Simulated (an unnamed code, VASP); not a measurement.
## TeMoS (2H-MoSTe bilayer, 2H (AA')): VASP beside the unnamed code

One calculation is typed for both programs; each brings its own data sets. How far apart do they land? Of the first pair: The structure shown is the start of the unnamed-code relaxation below; VASP solves that cell, so the two are compared at the walk's first step.

Method: plane waves, with VASP 6.6.1 beside it; PBE with D3(BJ), in the unnamed code.

**1. The structure**

The cell holds 6 atoms: 2 Te, 2 Mo and 2 S. Cell: a = 3.365 Å, b = 3.365 Å, c = 51.249 Å, α = 90.0°, β = 90.0°, γ = 120.0°. Vacuum lies along c.

**2. The unnamed code: relaxation, PBE with D3(BJ)**

The unnamed code runs on its default PAW (the set named soft_2) files.

The two programs are compared at the cell with which this relaxation starts, whose forces are those of its first step.

Contents of input.yaml:

```yaml
crystal:
  lattice:
    - [3.365, 0.0, 0.0]
    - [-1.6825, 2.9141754837, 0.0]
    - [0.0, 0.0, 51.2487031082]
  atoms:
    - { symbol: Te, position: [0.3333333333, 0.6666666667, 0.4009857568] }
    - { symbol: Mo, position: [0.0, 0.0, 0.4399495609] }
    - { symbol: S, position: [0.3333333333, 0.6666666667, 0.469267515] }
    - { symbol: Te, position: [0.0, 0.0, 0.530732485] }
    - { symbol: Mo, position: [0.3333333333, 0.6666666667, 0.5696962891] }
    - { symbol: S, position: [0.0, 0.0, 0.5990142432] }
  periodic: [true, true, false]
kpoints:
  mp_grid: { grid: [12, 12, 1] }
hamiltonian:
  xc: pbe
  dispersion: d3bj
scf:
  occupations: { method: fermi_dirac, width: 0.05 }
  convergence: { dr2_threshold: 1.0e-09 }
relax:
  f_tol: 0.004
  max_steps: 90
  cell: {}
output:
  write_potential: true
  write_density: true
  volumetric_format: npy
```

Started as:

```console
dft run input.yaml --threads 4 --pin off --max-ram 8192MiB --backend cpu --events-out ev --progress --plain --runs-dir out
```

Numbers of over 12 decimals in the logs are rounded to 6 here.

What it wrote:

```text
Warning: relax.cell: scf.convergence.dr2_threshold = 1e-9 eV is looser than the 1.47794085749e-10 eV advised for a relaxation that steers and ends on the stress (1e-10 eV for each atom of the cell: 6, times the square of relax.cell.stress_2d_tol = 0.05 N/m over 20.1 Å (the atoms' height at the walk's start and 5 Å past either face), 2.482e-2 GPa, over a crystal's default 0.05). What an SCF threshold leaves in a stress goes as its square root, and in the free energy as the threshold itself, and one threshold admits the most on a small cell: [figures from the program's tests cut] Set scf.convergence.dr2_threshold to 1.47794085749e-10 eV or tighter. [rest of the remark cut]
Engine: dft, x86_64-unknown-linux-gnu
Pseudopotentials: kind: paw
Pseudopotential: Te, paw, valence charge 16, recommended cutoff 420 eV (normal), Te.paw
Pseudopotential: Mo, paw, valence charge 14, recommended cutoff 420 eV (normal), Mo.paw
Pseudopotential: S, paw, valence charge 6, recommended cutoff 420 eV (normal), S.paw
Functional definition: PBE
  parameter kappa = 0.804
  parameter beta = 0.066725
  exchange = pbe_x(kappa = kappa, mu = beta*pi^2/3)
  correlation = pbe_c(beta = beta)
Crystal: 6 atoms, lattice volume = 502.555 Å³
Basis set: ecut = 420 eV, 9903 PW (Γ), exchange–correlation on 48×48×720 points (8 copies of the dense FFT grid, shifted against one another)
Bands: 44, of which v1, the nominal top of the filled ones, is band 36 counted from 1 (35 counted from 0)
Symmetry: 6 space group operations
Space group: P3m1 (ITA 156), of the structure as read, at distance tolerance 8.0e-5 Å
k-points: 19 of 144 (time reversal used)
Non-local potential: Te, projectors of the file, l = 0: 2, l = 1: 2, l = 2: 2, l = 3: 2
Non-local potential: Mo, projectors of the file, l = 0: 3, l = 1: 2, l = 2: 2, l = 3: 1
Non-local potential: S, projectors of the file, l = 0: 2, l = 1: 2, l = 2: 2
PAW form: soft (Blöchl's): semilocal exchange-correlation on the pseudo side does not see the compensation charge
PAW one-centre angular grid: Te, 590 points (default); XC on 64 Gauss nodes
PAW one-centre angular grid: Mo, 590 points (default); XC on 64 Gauss nodes
PAW one-centre angular grid: S, 110 points (default); XC on 64 Gauss nodes
Initial density: superposition of atomic densities (neutral atoms: chi_scale 0, normalization atom), corrected by the library's trained network
Initial wavefunctions: pseudopotential atomic-orbital guess
Functional: x = pbe(κ = 0.804, μ = 0.219515), c = pbe(β = 0.066725)
SCF iter   1: F=—  HF=-25681.510377 eV  |F-HF|=—  |Δ(HF+E_count)|=         —  Δρ=3.23e-3  dr2=6.53e-1  ethr=1.77e-3  ⟨swp⟩=18.1  Hψ=5760  notcnv=0
preconditioner: auto → Resta (q_TF=auto, 1.974 Å⁻¹)  ε∞=2.9  [insulator: Δε(μ)=0.619 eV  Ē_g=7.146 eV  σ=0.050 eV  W_gap=0.99  n_scr=32 (ndim 8)  ℏωp=9.9 eV  f_vac=0.727  D(μ)=0.01/eV (n_scr^D=0)  ε∞_Penn≈2.9  vacuum switching on, ρ_ref=3.7e-3 e/Å³]
SCF iter   2: F=—  HF=-25682.000265 eV  |F-HF|=—  |Δ(HF+E_count)|=   4.90e-1  Δρ=2.16e-2  dr2=9.94e1  ethr=9.07e-4  ⟨swp⟩=4.2  Hψ=1527  notcnv=0  defer=19  recentre
preconditioner: auto → LDOS  [metal: Δε(μ)=0.027 eV  Ē_g=7.134 eV  σ=0.050 eV  W_gap=0.13  n_scr=32 (ndim 8)  ℏωp=9.9 eV  f_vac=0.727  D(μ)=8.41/eV (n_scr^D=28)  β→1.0]
SCF iter   3: F=—  HF=-25681.508537 eV  |F-HF|=—  |Δ(HF+E_count)|=   4.92e-1  Δρ=2.88e-3  dr2=5.83e-1  ethr=9.07e-4  ⟨swp⟩=3.9  Hψ=1392  notcnv=0  defer=16
SCF iter   4: F=—  HF=-25681.497397 eV  |F-HF|=—  |Δ(HF+E_count)|=   1.11e-2  Δρ=2.59e-3  dr2=4.61e-1  ethr=8.10e-4  ⟨swp⟩=2.4  Hψ=1072  notcnv=0  defer=5
SCF iter   5: F=—  HF=-25681.480673 eV  |F-HF|=—  |Δ(HF+E_count)|=   1.67e-2  Δρ=1.92e-3  dr2=3.21e-1  ethr=6.41e-4  ⟨swp⟩=1.4  Hψ=828  notcnv=0  defer=8
SCF iter   6: F=—  HF=-25681.455726 eV  |F-HF|=—  |Δ(HF+E_count)|=   2.49e-2  Δρ=5.28e-4  dr2=3.07e-2  ethr=4.46e-4  ⟨swp⟩=3.1  Hψ=1258  notcnv=0  defer=10
SCF iter   7: F=—  HF=-25681.455415 eV  |F-HF|=—  |Δ(HF+E_count)|=   3.11e-4  Δρ=3.68e-4  dr2=1.93e-3  ethr=4.26e-5  ⟨swp⟩=2.5  Hψ=1253  notcnv=0  defer=11
SCF iter   8: F=—  HF=-25681.455366 eV  |F-HF|=—  |Δ(HF+E_count)|=   4.84e-5  Δρ=2.65e-4  dr2=2.31e-3  ethr=2.68e-6  ⟨swp⟩=3.1  Hψ=1460  notcnv=0  defer=11
SCF iter   9: F=—  HF=-25681.456165 eV  |F-HF|=—  |Δ(HF+E_count)|=   7.99e-4  Δρ=4.17e-4  dr2=3.61e-2  ethr=2.68e-6  ⟨swp⟩=2.3  Hψ=1053  notcnv=0  defer=11  recentre
[...]
SCF 6 converged in 9 iterations: F = -25681.630461 eV  dr2 = 3.90e-10
relax step   6: F+E_penalty+E_count = -25681.63046108 eV  Δ(F+E_penalty+E_count) = -8.932e-5 eV  max|allowed force component| = 2.689e-3 eV/Å  Δτ_max = 0.0058 Å  P = -0.011 N/m  Ω = 490.377 Å³  energy of the carried Pulay correction = +4.947e-4 eV  fix = [c, alpha, beta]  reactions: c -0.000 N/m  (9 SCF iters, accepted)
Initial wavefunctions: pseudopotential atomic-orbital guess (no wavefunctions were taken with the density)
iter 1 solved again at ethr=1.08e-7 eV; its pass at ethr=3.10e-3 eV (dr2=7.75e-5 eV) is discarded
SCF iter   1: F=—  HF=-25681.630177 eV  |F-HF|=—  |Δ(HF+E_count)|=         —  Δρ=1.69e-5  dr2=1.97e-7  ethr=1.08e-7  ⟨swp⟩=6.2  Hψ=9945  notcnv=0
preconditioner: auto → LDOS  [insulator: Δε(μ)=0.184 eV  Ē_g=7.447 eV  σ=0.050 eV  W_gap=0.64  n_scr=32 (ndim 8)  ℏωp=10.1 eV  f_vac=0.733  D(μ)=0.62/eV (n_scr^D=6)  ε∞_Penn≈2.8  β→1.0]
SCF iter   2: F=—  HF=-25681.629947 eV  |F-HF|=—  |Δ(HF+E_count)|=   2.30e-4  Δρ=3.59e-6  dr2=6.93e-8  ethr=2.73e-10  ⟨swp⟩=4.4  Hψ=2568  notcnv=0
SCF iter   3: F=—  HF=-25681.629947 eV  |F-HF|=—  |Δ(HF+E_count)|=   5.58e-9  Δρ=2.73e-6  dr2=2.59e-7  ethr=9.62e-11  ⟨swp⟩=2.8  Hψ=1692  notcnv=0  recentre
SCF iter   4: F=—  HF=-25681.629947 eV  |F-HF|=—  |Δ(HF+E_count)|=   8.13e-9  Δρ=1.94e-6  dr2=1.03e-7  ethr=9.62e-11  ⟨swp⟩=4.0  Hψ=2176  notcnv=0
SCF iter   5: F=—  HF=-25681.629947 eV  |F-HF|=—  |Δ(HF+E_count)|=   6.98e-9  Δρ=5.24e-7  dr2=5.37e-9  ethr=9.62e-11  ⟨swp⟩=2.1  Hψ=954  notcnv=0
SCF iter   6: F=-25681.629947 eV  HF=-25681.629947 eV  |F-HF|=2.11e-10  |Δ(HF+E_count)|=  3.49e-10  Δρ=1.42e-7  dr2=6.27e-11  ethr=1.39e-12  ⟨swp⟩=15.3  Hψ=8387  notcnv=0
SCF 7 converged in 6 iterations: F = -25681.629947 eV  dr2 = 6.27e-11
relax step   7: F+E_penalty+E_count = -25681.62994650 eV  Δ(F+E_penalty+E_count) = +5.146e-4 eV  max|allowed force component| = 2.765e-3 eV/Å  Δτ_max = 0.0000 Å  P = -0.009 N/m  Ω = 490.377 Å³  fix = [c, alpha, beta]  reactions: c -0.000 N/m  stress off target by 8.59e-3 N/m on what of the cell is left free  SCF on the basis re-selected at this cell (its energy is not comparable with the rows above)  (6 SCF iters)
basis re-selected at this cell: Δ(F+E_penalty+E_count) = +5.146e-4 eV, ΔP = +0.002 N/m vs the last step (what re-selecting the basis moved, of the pressure what is left beyond the Pulay correction that the steps carried, after the strain that the cell walked since its last selection, with what the two solves' SCF thresholds leave and, on support functions, any second-order correction that the steps lacked; it is no m [...]
WARN: The output density's exchange-correlation potential varies sharply where the density is thin. Do not read a vacuum level from v_tot or v_xc, or from such a field of the output density. On a cell that repeats whose density bears no net charge and no dipole along the vacuum's axis use v_es (v_loc + v_h of the components); under efield.dipole_correction with no amplitude use v_es + v_field, which holds any externa [...]
SCF converged after 6 iterations
Free energy (F): -25681.629947 eV
Harris-Foulkes:  -25681.629947 eV  (|F-HF|=2.11e-10)
Internal energy: -25681.623595 eV  (E = F + TS)
E sigma→0 (E₀):  -25681.626771 eV
Entropy (-TS):   -0.006352 eV (-1.059 meV/atom)
Fermi energy:    -4.588789 eV
--- Per-component energies (eV) ---
  E_band       = -1947.816242
  E_kinetic    = 1461.427977
  E_local      = -435750.229166  (includes V_loc(G=0)·N_el)
  E_nonlocal   = -277.145184
  E_hartree    = 217260.252124
  E_xc         = -811.810954
  E_vxc        = -844.027921  (∫ρ·V_xc dr)
  E_paw        = -16928.422491  (= ΣΔE_a)
  E_vpaw       = -1058.344528  (= ΣTr[D̂ρ^β])
  E_aug_tail   = -0.000285  (compensation charges beyond the density's cutoff)
  E_ewald      = 209366.873396
  E_disp       = -2.569012  (pairwise vdW)
  E_smearing   = -0.006352  (= −TS)
  E_closure    = 0.000000  (closes the sum)
  Σ components = -25681.629947   (vs F -25681.629947, Δ=0.00e0)
--- Forces (eV/Å), atoms counted from 1 ---
  atom   1  Te     0.00000000    -0.00000000    -0.00276509
  atom   2  Mo    -0.00000000     0.00000000     0.00165359
  atom   3  S      0.00000000    -0.00000000     0.00138832
  atom   4  Te    -0.00000000     0.00000000    -0.00257111
  atom   5  Mo     0.00000000    -0.00000000     0.00241542
  atom   6  S     -0.00000000     0.00000000    -0.00012316
  max |Σ_I F_I| component: 2.04e-6 eV/Å
--- 2D stress c σ (N/m, compression-positive) ---
       -0.008586       0.000000       0.000000
        0.000000      -0.008586       0.000000
        0.000000       0.000000      -0.000000
  P = ½ c Tr σ = -0.0086 N/m
--- Band table (eV; the first three rows and the last of 19) ---
  k-point 0: bands = [... 32 lower, -5.5861, -5.5861, -5.1763, -4.6300, -3.1000, -3.1000, -2.0540, -2.0540, ... 4 higher]
  k-point 1: bands = [... 32 lower, -5.7952, -5.6710, -5.2228, -4.6818, -3.1667, -3.0490, -2.5394, -2.1917, ... 4 higher]
  k-point 2: bands = [... 32 lower, -6.1991, -5.7970, -5.6347, -4.8934, -3.6592, -3.1244, -3.0928, -2.5769, ... 4 higher]
  k-point 18: bands = [... 32 lower, -7.5994, -6.7320, -5.9721, -5.0221, -4.4464, -3.5838, -3.4819, -2.7548, ... 4 higher]
  the weakly bound empty levels are not read free of the cell's end (no_gap_told)
--- Relaxed structure (6 steps of the walk, 5 accepted, 1 SCFs on fresh bases) ---
  F+E_penalty+E_count = -25681.62994650 eV   max|allowed force component| = 2.765e-3 eV/Å   (the final SCF, on the basis selected at the relaxed cell)
  cell:  # Å, volume = 490.3770 Å³
    - [3.323979, 0.0, 0]
    - [-1.661990, 2.878650, 0]
    - [0, 0, 51.2487031082]
  atoms:
    - { symbol: Te, position: [0.333333, 0.666667, 0.404253] }
    - { symbol: Mo, position: [0, -2.775557561562892e-17, 0.441562] }
    - { symbol: S, position: [0.333333, 0.666667, 0.470405] }
    - { symbol: Te, position: [0, -2.775557561562892e-17, 0.529971] }
    - { symbol: Mo, position: [0.333333, 0.666667, 0.567335] }
    - { symbol: S, position: [0, -2.775557561562892e-17, 0.596120] }
```

Run time: 3.9 min. Hardware: 4 threads of AMD EPYC (Zen 3), shared host; peak memory 1.1 GiB.

In the SCF lines HF is the Harris–Foulkes energy and dr2 the Hartree energy of the density residual, in eV; the loop may stop once dr2 is under the threshold and the program's other checks hold. Hψ counts applications of the Hamiltonian.

[end of part 1 of 2]

[Lines on the potential files, build, host, timing and source positions are cut from VASP's logs without a mark.]

[Logs are printed without paths, hosts, clocks, repeated set-up lines and the standing remarks that a program may print on its own settings, such as how far it seeks lower states.]

[Hosts, paths, dates, database ids (printed as entryN), source tags and the programs' standing remarks are cut or masked in the printed files.]

[VASP runs that did not converge can be left out without a line of their own.]
